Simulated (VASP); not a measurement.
# Ta5Ti3 (I4/mmm) in VASP: notebook

Runs on Ta5Ti3. Level: PBEsol. Tasks: single point, relaxation of cell and atoms.

Program: VASP 6.6.1. These are calculated values, not measurements. Logs are shortened: lines on timing, memory, paths and dates and some standing lists are left out, and cuts for length are marked.

**1. The cell of the first run**

Symmetry: I4/mmm, No. 139, tetragonal system. Conventional cell: a = 5.502 Å, b = 5.502 Å, c = 9.234 Å, α = 90.00°, β = 90.00°, γ = 90.00°. Ta (site symmetry 4/mmm) has 4 Ti at 2.75 Å and 8 Ta at 3.02 Å within 3.6 Å. Ta (site symmetry 2/m) has 6 Ta at 2.75 to 3.02 Å and 6 Ti at 3.02 Å within 3.6 Å. Within 3.6 Å of Ti (site symmetry mmm) lie 10 Ta at 2.75 to 3.02 Å and 2 Ti at 2.75 Å. Within 3.6 Å of Ti (site symmetry 4/mmm) lie 4 Ti at 2.75 Å and 8 Ta at 3.02 Å.

**2. Single point, PBEsol**

INCAR

```
ALGO = Normal
EDIFF = 1E-6
ENCUT = 500
GGA = PS
GGA_COMPAT = F
ISIF = 2
ISMEAR = -1
LASPH = T
LCHARG = F
LREAL = F
LWAVE = F
NBANDS = 56
NELM = 120
PREC = Accurate
SIGMA = 0.05
```

KPOINTS

```
k-points
0
Gamma
  5 5 5
```

POSCAR

```
Ta5Ti3
1.0
    0.0000000000      4.6168777273      3.8904238241
    3.8904238241      0.0000000000      3.8904238241
    3.8904238241      4.6168777273      0.0000000000
Ta Ti
5 3
Direct
    0.0000000000      0.0000000000      0.0000000000
    0.0000000000      0.0000000000      0.5000000000
    0.0000000000      0.5000000000      0.5000000000
    0.5000000000      0.0000000000      0.0000000000
    0.5000000000      0.5000000000      0.0000000000
    0.0000000000      0.5000000000      0.0000000000
    0.5000000000      0.0000000000      0.5000000000
    0.5000000000      0.5000000000      0.5000000000
```

Potentials or basis: VASP PAW PBE potentials, release 64 (Ta_pv, Ti_sv).

Started as:

```console
$ cat potpaw_PBE.64/Ta_pv/POTCAR potpaw_PBE.64/Ti_sv/POTCAR > POTCAR
$ mpirun -np 1 vasp_std > vasp.out
```

OUTCAR:

```text
EDIFF = 1E-6
   ENCUT = 500
   GGA = PS
   ISIF = 2
   ISMEAR = -1
   LASPH = T
   LREAL = F
   NELM = 120
   PREC = Accurate

 ion  position               nearest neighbor table
   1  0.000  0.000  0.000-   6 2.75   7 2.75   6 2.75   7 2.75   3 3.02   4 3.02   3 3.02   5 3.02
                             2 3.02   4 3.02   5 3.02   2 3.02
   2  0.000  0.000  0.500-   3 2.75   4 2.75   3 2.75   4 2.75   1 3.02   6 3.02   7 3.02   6 3.02
                             8 3.02   1 3.02   7 3.02   8 3.02
   3  0.000  0.500  0.500-   2 2.75   5 2.75   2 2.75   5 2.75   6 3.02   6 3.02   1 3.02   8 3.02
                             7 3.02   1 3.02   7 3.02   8 3.02
   4  0.500  0.000  0.000-   5 2.75   2 2.75   5 2.75   2 2.75   7 3.02   8 3.02   7 3.02   6 3.02
                             8 3.02   1 3.02   1 3.02   6 3.02
   5  0.500  0.500  0.000-   4 2.75   3 2.75   4 2.75   3 2.75   7 3.02   8 3.02   1 3.02   8 3.02
                             7 3.02   1 3.02   6 3.02   6 3.02
   6  0.000  0.500  0.000-   1 2.75   8 2.75   1 2.75   8 2.75   3 3.02   3 3.02   5 3.02   2 3.02
                             4 3.02   4 3.02   5 3.02   2 3.02
   7  0.500  0.000  0.500-   8 2.75   1 2.75   8 2.75   1 2.75   4 3.02   5 3.02   3 3.02   5 3.02
                             2 3.02   4 3.02   2 3.02   3 3.02
   8  0.500  0.500  0.500-   7 2.75   6 2.75   7 2.75   6 2.75   5 3.02   5 3.02   2 3.02   4 3.02
                             3 3.02   2 3.02   3 3.02   4 3.02

  LATTYP: Found a body centered tetragonal cell.
 ALAT       =     5.5018901354
 C/A-ratio  =     1.6782878660

  Lattice vectors:

 A1 = (   0.0000000000,  -4.6168777273,   3.8904238241)
 A2 = (   0.0000000000,  -4.6168777273,  -3.8904238241)
 A3 = (   3.8904238241,   4.6168777273,   0.0000000000)

Analysis of symmetry for initial positions (statically):
=====================================================================
 Subroutine PRICEL returns:
 Original cell was already a primitive cell.

 Routine SETGRP: Setting up the symmetry group for a
 body centered tetragonal supercell.

 Subroutine GETGRP returns: Found 16 space group operations
 (whereof 16 operations were pure point group operations)
 out of a pool of 16 trial point group operations.

The static configuration has the point symmetry D_4h.

Analysis of symmetry for dynamics (positions and initial velocities):
=====================================================================
 Subroutine PRICEL returns:
 Original cell was already a primitive cell.

 Routine SETGRP: Setting up the symmetry group for a
 body centered tetragonal supercell.

 Subroutine GETGRP returns: Found 16 space group operations
 (whereof 16 operations were pure point group operations)
 out of a pool of 16 trial point group operations.

The dynamic configuration has the point symmetry D_4h.

 Subroutine INISYM returns: Found 16 space group operations
 (whereof 16 operations are pure point group operations),
 and found     1 'primitive' translations

----------------------------------------------------------------------------------------

                                     Primitive cell

  volume of cell :     139.7566

  direct lattice vectors                    reciprocal lattice vectors
     0.000000000  4.616877727  3.890423824    -0.128520702  0.108298298  0.128520702
     3.890423824  0.000000000  3.890423824     0.128520702 -0.108298298  0.128520702
     3.890423824  4.616877727  0.000000000     0.128520702  0.108298298 -0.128520702

  length of vectors
     6.037462835  5.501890135  6.037462835     0.211574249  0.211574249  0.211574249

  position of ions in fractional coordinates (direct lattice)
     0.000000000  0.000000000  0.000000000
     0.000000000  0.000000000  0.500000000
     0.000000000  0.500000000  0.500000000
     0.500000000  0.000000000  0.000000000
     0.500000000  0.500000000  0.000000000
     0.000000000  0.500000000  0.000000000
     0.500000000  0.000000000  0.500000000
     0.500000000  0.500000000  0.500000000

  ion indices of the primitive-cell ions
   primitive index   ion index
                 1           1
                 2           2
                 3           3
                 4           4
                 5           5
                 6           6
                 7           7
                 8           8

----------------------------------------------------------------------------------------

 KPOINTS: k-points

Automatic generation of k-mesh.
 Grid dimensions read from file:
 generate k-points for:    5    5    5

 Generating k-lattice:

  Cartesian coordinates                     Fractional coordinates (reciprocal lattice)
    -0.025704140  0.021659660  0.025704140     0.200000000  0.000000000  0.000000000
     0.025704140 -0.021659660  0.025704140     0.000000000  0.200000000  0.000000000
     0.025704140  0.021659660 -0.025704140     0.000000000  0.000000000  0.200000000

  Length of vectors
     0.042314850  0.042314850  0.042314850

  Shift w.r.t. Gamma in fractional coordinates (k-lattice)
     0.000000000  0.000000000  0.000000000

 Subroutine IBZKPT returns following result:
 ===========================================

 Found     18 irreducible k-points:

 Following reciprocal coordinates:
            Coordinates               Weight
  0.000000  0.000000  0.000000      1.000000
  0.200000  0.000000  0.000000      8.000000
  0.400000  0.000000  0.000000      8.000000
  0.200000  0.200000  0.000000      4.000000
  0.400000  0.200000  0.000000     16.000000
 -0.400000  0.200000 -0.000000     16.000000
[... 10 lines left out ...]
  0.400000  0.000000  0.400000      2.000000
 -0.400000  0.000000  0.400000      4.000000
   k-points           NKPTS =     18   k-points in BZ     NKDIM =     18   number of bands    NBANDS=     56
   number of dos      NEDOS =    301   number of ions     NIONS =      8
   total plane-waves  NPLWV =  92160
   dimension x,y,z NGX =    48 NGY =   40 NGZ =   48
   dimension x,y,z NGXF=    96 NGYF=   80 NGZF=   96
   ions per type =               5   3
   NGX,Y,Z   is equivalent  to a cutoff of  13.22, 12.09, 13.22 a.u.
   NGXF,Y,Z  is equivalent  to a cutoff of  26.43, 24.17, 26.43 a.u.
 SYSTEM =  unknown system
   PREC   = accura    normal or accurate (medium, high low for compatibility)
   ISTART =      0    job   : 0-new  1-cont  2-samecut
   ICHARG =      2    charge: 1-file 2-atom 10-const
   ISPIN  =      1    spin polarized calculation?
   LNONCOLLINEAR =      F non collinear calculations
   LSORBIT =      F    spin-orbit coupling
   LASPH  =      T    aspherical Exc in radial PAW
   ENCUT  =  500.0 eV  36.75 Ry    6.06 a.u.  11.01 10.03 11.01*2*pi/ulx,y,z
   NELM   =    120;   NELMIN=  2; NELMDL= -5     # of ELM steps
   EDIFF  = 0.1E-05   stopping-criterion for ELM
   LREAL  =      F    real-space projection
[... 7 lines left out ...]
   TEBEG  =    0.0;   TEEND  =   0.0 temperature during run
   PSTRESS=    0.0 pullay stress
   NELECT =      91.0000    total number of electrons
   NUPDOWN=      -1.0000    fix difference up-down
   EMIN   =  10.00;   EMAX   =-10.00  energy-range for DOS
   EFERMI =   0.00;   METHOD = LEGACY
   ISMEAR =    -1;   SIGMA  =   0.05  broadening in eV -4-tet -1-fermi 0-gaus
   EFERMI_NEDOS =   21; number of points for ismear=-14 and -15
   IALGO  =     38    algorithm
   IMIX   =      4    mixing-type and parameters
     AMIX     =   0.40;   BMIX     =  1.00
     AMIX_MAG =   1.60;   BMIX_MAG =  1.00
  volume/ion in A,a.u.               =      17.47       117.89
  Fermi-wavevector in a.u.,A,eV,Ry     =   1.418942  2.681411 27.393911  2.013396
  Thomas-Fermi vector in A             =   2.540014
   LORBIT       =      0    0 simple, 1 ext, 2 COOP (PROOUT), +10 PAW based schemes
   GGA     = PS    functional components
   LHFCALC =     F    Hartree Fock is set to
   AEXX    =    0.0000 exact exchange contribution
   IVDW    =     0    specifies the selected vdW correction
   LEPSILON=     F    determine dielectric tensor
   LRPA    =     F    only Hartree local field effects (RPA)
 non-spin polarized calculation
  energy-cutoff  :      500.00
  volume of cell :      139.76
 maximum number of plane-waves:      3562
 NGX is ok and might be reduce to    48
   NGX = 21   NGY = 21   NGZ = 21

 number of electron      90.9999992 magnetization

 Free energy of the ion-electron system (eV)
  ---------------------------------------------------
  ext. energy  EPLUGINS =         0.00000000
  ---------------------------------------------------
  free energy    TOTEN  =       -86.69948976 eV

  energy without entropy =      -86.60651557  energy(sigma->0) =      -86.65300267

 E-fermi :   6.5972     XC(G=0): -12.4184

 val. band max:        6.5863639794   @ k =   0.2000   0.0000   0.0000
 cond. band min:       6.6026719680   @ k =   0.4000   0.4000   0.0000
 fundamental gap:      0.0163079886
 Fermi energy:         6.5971531191

 k-point     1 :       0.0000    0.0000    0.0000
  band No.  band energies     occupation
      1     -49.7390      2.00000
      2     -49.6391      2.00000
      3     -49.6101      2.00000
      4     -27.8909      2.00000
      5     -27.7992      2.00000
      6     -27.6728      2.00000
[... 48 lines left out ...]
     55       8.2295      0.00000
     56      10.3925      0.00000

 k-point     2 :       0.2000    0.0000    0.0000
  band No.  band energies     occupation
      1     -49.7349      2.00000
      2     -49.6394      2.00000
      3     -49.6143      2.00000
      4     -27.8377      2.00000
      5     -27.7219      2.00000
      6     -27.6705      2.00000
[... 48 lines left out ...]
     55       8.4328      0.00000
     56       9.2891      0.00000
[... 883 lines left out ...]
     55       8.8889      0.00000
     56       8.9043      0.00000

 k-point    18 :      -0.4000    0.0000    0.4000
  band No.  band energies     occupation
      1     -49.7352      2.00000
      2     -49.6395      2.00000
      3     -49.6143      2.00000
      4     -27.7580      2.00000
      5     -27.6684      2.00000
      6     -27.6374      2.00000
[... 48 lines left out ...]
     55       9.0872      0.00000
     56       9.1653      0.00000

------------------------ aborting loop because EDIFF is reached ----------------------------------------

  FORCE on cell =-STRESS in cart. coord.  units (eV):
  Direction    XX          YY          ZZ          XY          YZ          ZX
  --------------------------------------------------------------------------------------
  -------------------------------------------------------------------------------------
  Total        0.0213730     -0.0344238      0.0213730      0.0000000     -0.0000000      0.0000000
  in kB        0.2450210     -0.3946365      0.2450210      0.0000000     -0.0000000      0.0000000
  external PRESSURE =       0.0318018 kB  Pullay stress =       0.0000000 kB

 VOLUME and BASIS-vectors are now :
 -----------------------------------------------------------------------------
  energy-cutoff  :      500.00
  volume of cell :      139.76
      direct lattice vectors                 reciprocal lattice vectors
     0.000000000  4.616877727  3.890423824    -0.128520702  0.108298298  0.128520702
     3.890423824  0.000000000  3.890423824     0.128520702 -0.108298298  0.128520702
     3.890423824  4.616877727  0.000000000     0.128520702  0.108298298 -0.128520702

 POSITION                                       TOTAL-FORCE (eV/Angst)
 -----------------------------------------------------------------------------------
      0.00000      0.00000      0.00000        -0.000000      0.000000      0.000000
      1.94521      2.30844      0.00000         0.000000     -0.000000     -0.000000
      3.89042      2.30844      1.94521        -0.000000      0.000000     -0.000000
      0.00000      2.30844      1.94521         0.000000      0.000000      0.000000
      1.94521      2.30844      3.89042        -0.000000      0.000000      0.000000
      1.94521      0.00000      1.94521        -0.000000      0.000000      0.000000
      1.94521      4.61688      1.94521        -0.000000      0.000000      0.000000
      3.89042      4.61688      3.89042        -0.000000     -0.000000     -0.000000
 -----------------------------------------------------------------------------------
    total drift:                                0.000000      0.000000      0.000000

  FREE ENERGIE OF THE ION-ELECTRON SYSTEM (eV)
  ---------------------------------------------------
  free  energy   TOTEN  =       -86.6994897606 eV

  energy  without entropy=      -86.6065155727  energy(sigma->0) =      -86.65300267
```

Run time: 3.4 min. Hardware: 1 thread of Intel Xeon Platinum 8488C (Sapphire Rapids), shared host; peak memory 0.34 GiB.

What came out:

```yaml
Free_energy: -86.6995 eV
Pressure: 0.0 GPa
Band_gap_on_the_k_mesh: zero (an odd number of electrons rules out a gap without spin polarisation)
```

Caveat: the PAW data sets were made with another functional, which shifts forces and pressure a little; spin-orbit coupling is left out, which moves the levels of the heavy elements.

**3. Relaxation of cell and atoms, PBEsol**

This run uses another cell than the first one, of 17.85 Å³/atom.

INCAR

```
SYSTEM = Ta5Ti3
PREC = Accurate ; ENCUT = 500
EDIFF = 1E-7 ; ISMEAR = -1
SIGMA = 0.05 ; LREAL = .False.
LASPH = .True. ; NELM = 120
ALGO = Normal ; ISIF = 3
LWAVE = .False. ; LCHARG = .False.
GGA = PS ; IBRION = 2
NSW = 80 ; EDIFFG = -0.01
GGA_COMPAT = .False. ; NELMIN = 4
```

KPOINTS

```
regular mesh
0
Gamma
  5 5 5
  0 0 0
```

Edit POSCAR of step 2 so:

```diff
@@ -2,5 +2,5 @@
 1.0
-    0.0000000000      4.6168777273      3.8904238241
-    3.8904238241      0.0000000000      3.8904238241
-    3.8904238241      4.6168777273      0.0000000000
+    0.0000000000      4.1487500000      4.1487500000
+    4.1487500000      0.0000000000      4.1487500000
+    4.1487500000      4.1487500000      0.0000000000
 Ta Ti
```

Potentials or basis: VASP PAW PBE potentials, release 64 (Ta_pv, Ti_sv).

Started as:

```console
$ cat potpaw_PBE.64/Ta_pv/POTCAR potpaw_PBE.64/Ti_sv/POTCAR > POTCAR
$ mpirun -np 1 vasp_std > vasp.out
```

OUTCAR:

```text
SYSTEM = Ta5Ti3
   PREC = Accurate
   ENCUT = 500
   EDIFF = 1E-7
   ISMEAR = -1
   LREAL = .False.
   LASPH = .True.
   NELM = 120
   ISIF = 3
   GGA = PS
   IBRION = 2
   NSW = 80
   EDIFFG = -0.01
   NELMIN = 4

 ion  position               nearest neighbor table
   1  0.000  0.000  0.000-   2 2.93   4 2.93   6 2.93   2 2.93   3 2.93   7 2.93   3 2.93   5 2.93
                             6 2.93   4 2.93   5 2.93   7 2.93
   2  0.000  0.000  0.500-   1 2.93   3 2.93   7 2.93   1 2.93   4 2.93   6 2.93   3 2.93   6 2.93
                             8 2.93   4 2.93   7 2.93   8 2.93
   3  0.000  0.500  0.500-   2 2.93   6 2.93   8 2.93   1 2.93   5 2.93   6 2.93   1 2.93   2 2.93
                             7 2.93   5 2.93   7 2.93   8 2.93
   4  0.500  0.000  0.000-   1 2.93   5 2.93   7 2.93   2 2.93   7 2.93   8 2.93   5 2.93   6 2.93
                             8 2.93   1 2.93   2 2.93   6 2.93
   5  0.500  0.500  0.000-   4 2.93   6 2.93   8 2.93   3 2.93   7 2.93   8 2.93   1 2.93   4 2.93
                             7 2.93   1 2.93   3 2.93   6 2.93
   6  0.000  0.500  0.000-   1 2.93   3 2.93   5 2.93   2 2.93   3 2.93   1 2.93   2 2.93   4 2.93
                             4 2.93   5 2.93
   7  0.500  0.000  0.500-   2 2.93   4 2.93   1 2.93   4 2.93   5 2.93   3 2.93   5 2.93   1 2.93
                             2 2.93   3 2.93
   8  0.500  0.500  0.500-   3 2.93   5 2.93   4 2.93   5 2.93   2 2.93   4 2.93   2 2.93   3 2.93

  LATTYP: Found a face centered cubic cell.
 ALAT       =     8.2975000000
[... 193 lines left out ...]
  --------------------------------------------------------------------------------------
  -------------------------------------------------------------------------------------
  Total       -2.7056439     -1.9928373     -2.7056439      0.0000000     -0.0000000      0.0000000
  in kB      -30.3528466    -22.3563367    -30.3528466      0.0000000     -0.0000000      0.0000000
  external PRESSURE =     -27.6873433 kB  Pullay stress =       0.0000000 kB
[... 107 lines left out ...]
  FREE ENERGIE OF THE ION-ELECTRON SYSTEM (eV)
  ---------------------------------------------------
  free  energy   TOTEN  =       -86.4657221861 eV

  energy  without entropy=      -86.3862472788  energy(sigma->0) =      -86.42598473

[... ionic steps 4 to 14 ...]

--------------------------------------- Ionic step       15  -------------------------------------------

 number of electron      91.0000004 magnetization

------------------------ aborting loop because EDIFF is reached ----------------------------------------
[... 79 lines left out ...]
--------------------------------------- Ionic step       17  -------------------------------------------

 number of electron      91.0000001 magnetization

 Free energy of the ion-electron system (eV)
  ---------------------------------------------------
  ext. energy  EPLUGINS =         0.00000000
  ---------------------------------------------------
  free energy    TOTEN  =       -86.69500561 eV

  energy without entropy =      -86.60159473  energy(sigma->0) =      -86.64830017

 E-fermi :   6.5986     XC(G=0): -12.4187

 val. band max:        6.5866323577   @ k =   0.0000   0.0000   0.0000
 cond. band min:       6.6001558417   @ k =   0.4000   0.4000   0.0000
 fundamental gap:      0.0135234840
 Fermi energy:         6.5986485474

 k-point     1 :       0.0000    0.0000    0.0000
  band No.  band energies     occupation
      1     -49.7374      2.00000
      2     -49.6388      2.00000
      3     -49.6097      2.00000
      4     -27.8886      2.00000
      5     -27.7959      2.00000
      6     -27.6709      2.00000
[... 1050 lines left out ...]
  FREE ENERGIE OF THE ION-ELECTRON SYSTEM (eV)
  ---------------------------------------------------
  free  energy   TOTEN  =       -86.6950056104 eV

  energy  without entropy=      -86.6015947283  energy(sigma->0) =      -86.64830017

 reached required accuracy - stopping structural energy minimisation
```

Wall time 35 min (1 thread of Intel Xeon Platinum 8488C (Sapphire Rapids), shared host); peak memory 0.4 GiB.

Results:

```yaml
Free_energy: -86.6950 eV
Relaxed_volume: 17.47 Å³/atom
Relaxed_cell: a = 6.035 Å, b = 5.505 Å, c = 6.035 Å, α = 62.87°, β = 54.27°, γ = 62.87°
Space_group_after_relaxing_to_0.1_Å: I4/mmm (No. 139)
Energy_gained_by_relaxing: 31.3 meV/atom
Ionic_steps: 17
Pressure_after_relaxing: 0.0 GPa
Band_gap_on_the_k_mesh: zero (an odd number of electrons rules out a gap without spin polarisation)
```

The path:
| step | energy change (eV) | largest force (eV/Å) | pressure (GPa) | volume (Å³) |
| --- | --- | --- | --- | --- |
| 1 | 0.0000 | 0.0000 | -2.77 | 142.82 |
| 2 | 0.0387 | 0.0000 | 5.13 | 136.53 |
| 3 | -0.0214 | 0.0000 | 0.03 | 140.44 |
| 4 | -0.0214 | 0.0000 | 0.09 | 140.39 |
| 5 | -0.0236 | 0.0000 | 0.10 | 140.38 |
| 6 | -0.0323 | 0.0000 | 0.10 | 140.35 |
| 7 | -0.0633 | 0.0000 | 0.06 | 140.25 |
| 8 | -0.1545 | 0.0000 | 0.23 | 139.89 |
| 9 | -0.2398 | 0.0000 | 1.35 | 138.54 |
| 10 | -0.2396 | 0.0000 | 0.94 | 139.10 |
| 11 | -0.2470 | 0.0000 | 1.15 | 138.84 |
| 12 | -0.2470 | 0.0000 | 1.20 | 138.77 |
| 13 | -0.2482 | 0.0000 | 0.78 | 139.07 |
| 14 | -0.2482 | 0.0000 | 0.77 | 139.08 |
| 15 | -0.2492 | 0.0000 | 0.60 | 139.22 |
| 16 | -0.2506 | 0.0000 | 0.14 | 139.62 |
| 17 | -0.2507 | 0.0000 | -0.01 | 139.76 |

Final structure:
```xyz
8
Lattice="0.0000 4.6119 3.8925 3.8925 0.0000 3.8925 3.8925 4.6119 0.0000" Properties=species:S:1:pos:R:3 pbc="T T T"
Ta    0.0000    0.0000    0.0000
Ta    1.9463    2.3059    0.0000
Ta    3.8925    2.3059    1.9463
Ta    0.0000    2.3059    1.9463
Ta    1.9463    2.3059    3.8925
Ti    1.9463    0.0000    1.9463
Ti    1.9463    4.6119    1.9463
Ti    3.8925    4.6119    3.8925
```

Caveat: the PAW data sets were made with another functional, which shifts forces and pressure a little; spin-orbit coupling is left out, which moves the levels of the heavy elements.
